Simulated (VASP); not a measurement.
All values below come from HSE06 screened hybrid, VASP's PBE PAW potentials (set 64) (plane waves; VASP).

A VASP calculation is set up with these files.

KPOINTS_OPT:
```
named points and PBE's band edges
8
Reciprocal
  0.000000   0.000000   0.000000 1 ! GAMMA
  0.000000   0.000000   0.500000 1 ! A
  0.333330   0.333330   0.000000 1 ! K
  0.333330   0.333330   0.500000 1 ! H
  0.500000   0.000000   0.000000 1 ! M
  0.500000   0.000000   0.500000 1 ! L
  0.037040   0.037040   0.000000 1 ! near an edge
  0.055560   0.000000   0.000000 1 ! near an edge
```

INCAR:
```
AEXX  =  0.25
ALGO  =  Normal
EDIFF  =  1E-6
ENCUT  =  400
GGA  =  PE
HFSCREEN  =  0.2
ISIF  =  2
ISMEAR  =  0
ISYM  =  3
LASPH  =  .TRUE.
LCHARG  =  .FALSE.
LHFCALC  =  .TRUE.
LMAXMIX  =  4
LREAL  =  .FALSE.
LWAVE  =  .FALSE.
NELM  =  60
PREC  =  Accurate
PRECFOCK  =  Fast
SIGMA  =  0.05
SYSTEM  =  MgBr2
```

### KPOINTS
```
Regular mesh
0
G
 6 6 4
0 0 0
```

**POSCAR**
```
MgBr2
1
    3.8745251914     0.0000000000     0.0000000000
   -1.9372625956     3.3554372288     0.0000000000
    0.0000000000     0.0000000000     7.1805435142
Mg Br
1 2
Direct
  0.0000000000   0.0000000000   0.0000000000
  0.3333330000   0.6666670000   0.2100652298
  0.6666670000   0.3333330000   0.7899347702
```

POTCAR, in this order: Mg Br (PBE.64 set). Program: vasp_std. Read from the step before: WAVECAR.

Without a dispersion term in the relaxation, distances and binding between the weakly bound layers, chains or molecules are unreliable, and so is what depends on them.

Task: What does the run give for the energy per atom (σ→0), largest force, band gap (over the mesh, the named points and PBE's band edges)?

Result: 
The energy per atom (σ→0) comes out as -3.690 eV/atom. The band gap (over the mesh, the named points and PBE's band edges) is 5.67 eV. The largest force is 0.164 eV/Å.

### OSZICAR
```
...
DAV:   4    -0.110697279523E+02    0.18816E-03   -0.23517E-04   664   0.101E-01    0.149E-01
DAV:   5    -0.110696739727E+02    0.53980E-04   -0.41637E-05   680   0.457E-02    0.880E-02
DAV:   6    -0.110696535792E+02    0.20393E-04   -0.86743E-06   672   0.244E-02    0.505E-02
DAV:   7    -0.110696462557E+02    0.73236E-05   -0.34994E-06   656   0.157E-02    0.286E-02
DAV:   8    -0.110696437144E+02    0.25412E-05   -0.11757E-06   444   0.954E-03    0.163E-02
DAV:   9    -0.110696428666E+02    0.84783E-06   -0.50621E-07   352   0.662E-03
   1 F= -.11069643E+02 E0= -.11069643E+02  d E =-.101258E-11
       N       E                     dE             ncg
```

The structure comes from a computed database's MgBr2 entry (P-3m1); how it stands against other phases isn't given here. It was relaxed first, which changed the volume by +13 %.
